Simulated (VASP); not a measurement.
VASP ran on this input.

**KPOINTS**
```
Automatic mesh
0
Gamma
6 6 6
0 0 0
```

### INCAR
```
SYSTEM = SrSe
PREC = Accurate
ENCUT = 400
EDIFF = 1E-6
NELM = 100
ALGO = Normal
LREAL = .FALSE.
LASPH = .TRUE.
ISMEAR = 0
SIGMA = 0.05
GGA = PE
LMAXMIX = 4
LWAVE = .FALSE.
LCHARG = .FALSE.
ISIF = 2
```

POSCAR:
```
SrSe
1
    0.0000000000     3.1200000000     3.1200000000
    3.1200000000     0.0000000000     3.1200000000
    3.1200000000     3.1200000000     0.0000000000
Sr Se
1 1
Direct
  0.0000000000   0.0000000000   0.0000000000
  0.5000000000   0.5000000000   0.5000000000
```

POTCAR, in this order: Sr_sv Se (PBE.64 set). Program: vasp_gam.

What VASP printed:

**standard output**
```
 POSCAR found type information on POSCAR SrSe
 POSCAR found :  2 types and       2 ions
 Reading from existing POTCAR
 Reading from existing POTCAR
 LDA part: xc-table for (Slater+PW92), standard interpolation

 -----------------------------------------------------------------------------
|                                                                             |
|     EEEEEEE  RRRRRR   RRRRRR   OOOOOOO  RRRRRR      ###     ###     ###     |
|     E        R     R  R     R  O     O  R     R     ###     ###     ###     |
|     E        R     R  R     R  O     O  R     R     ###     ###     ###     |
|     EEEEE    RRRRRR   RRRRRR   O     O  RRRRRR       #       #       #      |
|     E        R   R    R   R    O     O  R   R                               |
|     E        R    R   R    R   O     O  R    R      ###     ###     ###     |
|     EEEEEEE  R     R  R     R  OOOOOOO  R     R     ###     ###     ###     |
|                                                                             |
|     You are using the Gamma-point-only version with more than one           |
|     k-point or some other non-Gamma k-point.                                |
|                                                                             |
|       ---->  I REFUSE TO CONTINUE WITH THIS SICK JOB ... BYE!!! <----       |
|                                                                             |
 -----------------------------------------------------------------------------
```

Read the log: what went wrong, and how is it fixed?

The cause: the Γ-only program was given a k-mesh. VASP stops with an error: You are using the Gamma-point-only version with more than one k-point or some other non-Gamma k-point. ----> I REFUSE TO CONTINUE WITH THIS SICK JOB ... BYE!!! <---- To mend it, run vasp_std.

The mended run (PBE GGA, plane waves, VASP's PBE PAW potentials (set 64)) converges, and its OSZICAR ends with
```
   1 F= -.92625615E+01 E0= -.92625615E+01  d E =-.692061E-22
```

The compound is SrSe in the rock salt structure. The cell was not relaxed at this level.
